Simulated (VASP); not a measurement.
Calculation: PBE GGA, VASP's PBE PAW potentials (set 64) (plane waves; VASP).

Input for VASP

**INCAR**
```
SYSTEM = BN
PREC = Accurate
ENCUT = 520
EDIFF = 1E-8
NELM = 100
ALGO = Normal
LREAL = .FALSE.
LASPH = .TRUE.
ISMEAR = 0
SIGMA = 0.05
GGA = PE
LWAVE = .FALSE.
LCHARG = .FALSE.
IBRION = 1
ISIF = 2
NSW = 30
EDIFFG = -0.001
```

File POSCAR:
```
BN
1.0
  0.0000000000   1.8482701454   1.8482701454
  1.8482701454   0.0000000000   1.8482701454
  1.8482701454   1.8482701454   0.0000000000
B N
1 1
Direct
  0.0000000000   0.0000000000   0.0000000000
  0.2500000000   0.2500000000   0.2500000000
```

File KPOINTS:
```
K-points
0
G
11 11 11
0 0 0
```

POTCAR, in this order: B N (PBE.64 set). Program: vasp_std.

What VASP printed:

File OSZICAR:
```
       N       E                     dE             d eps       ncg     rms          rms(c)
DAV:   1     0.113825049596E+02    0.11383E+02   -0.51382E+03   928   0.988E+02
DAV:   2    -0.180707547606E+02   -0.29453E+02   -0.28073E+02  1312   0.169E+02
DAV:   3    -0.182749330377E+02   -0.20418E+00   -0.20418E+00   976   0.188E+01
DAV:   4    -0.182751536658E+02   -0.22063E-03   -0.22063E-03  1264   0.545E-01
DAV:   5    -0.182751537277E+02   -0.61862E-07   -0.61862E-07   944   0.710E-03    0.634E+00
DAV:   6    -0.174727651390E+02    0.80239E+00   -0.35393E+00  1144   0.134E+01    0.307E+00
DAV:   7    -0.174187938421E+02    0.53971E-01   -0.66847E-02  1112   0.264E+00    0.182E+00
DAV:   8    -0.174063391078E+02    0.12455E-01   -0.37877E-02  1040   0.176E+00    0.158E-01
DAV:   9    -0.174065059150E+02   -0.16681E-03   -0.67142E-04   920   0.255E-01    0.703E-02
DAV:  10    -0.174065902876E+02   -0.84373E-04   -0.14617E-04  1256   0.122E-01    0.146E-02
DAV:  11    -0.174065958120E+02   -0.55244E-05   -0.10481E-05  1056   0.305E-02    0.762E-03
DAV:  12    -0.174065957453E+02    0.66728E-07   -0.19199E-06  1104   0.111E-02    0.485E-04
DAV:  13    -0.174065957633E+02   -0.17987E-07   -0.30749E-08   912   0.201E-03    0.133E-04
DAV:  14    -0.174065957710E+02   -0.76983E-08   -0.14545E-09   480   0.438E-04
   1 F= -.17406596E+02 E0= -.17406596E+02  d E =-.174066E+02
```

### OUTCAR
```
------------------------ aborting loop because EDIFF is reached ----------------------------------------
  FORCE on cell =-STRESS in cart. coord.  units (eV):
  Direction    XX          YY          ZZ          XY          YZ          ZX
  --------------------------------------------------------------------------------------
  Total       -1.5409778     -1.5409778     -1.5409778     -0.0000000     -0.0000000     -0.0000000
  in kB     -195.5152416   -195.5152416   -195.5152416     -0.0000000     -0.0000000     -0.0000000
  external PRESSURE =    -195.5152416 kB  Pullay stress =       0.0000000 kB
  volume of cell :       12.63
      direct lattice vectors                 reciprocal lattice vectors
     0.000000000  1.848270145  1.848270145    -0.270523225  0.270523225  0.270523225
     1.848270145  0.000000000  1.848270145     0.270523225 -0.270523225  0.270523225
     1.848270145  1.848270145  0.000000000     0.270523225  0.270523225 -0.270523225
  FREE ENERGIE OF THE ION-ELECTRON SYSTEM (eV)
  ---------------------------------------------------
  free  energy   TOTEN  =       -17.4065957710 eV

  energy  without entropy=      -17.4065957710  energy(sigma->0) =      -17.40659577

 reached required accuracy - stopping structural energy minimisation
```
(Selected blocks of OUTCAR.)

The compound is BN in the zinc blende structure. This cell is one point of a volume scan, at 1.06 of the reference volume.
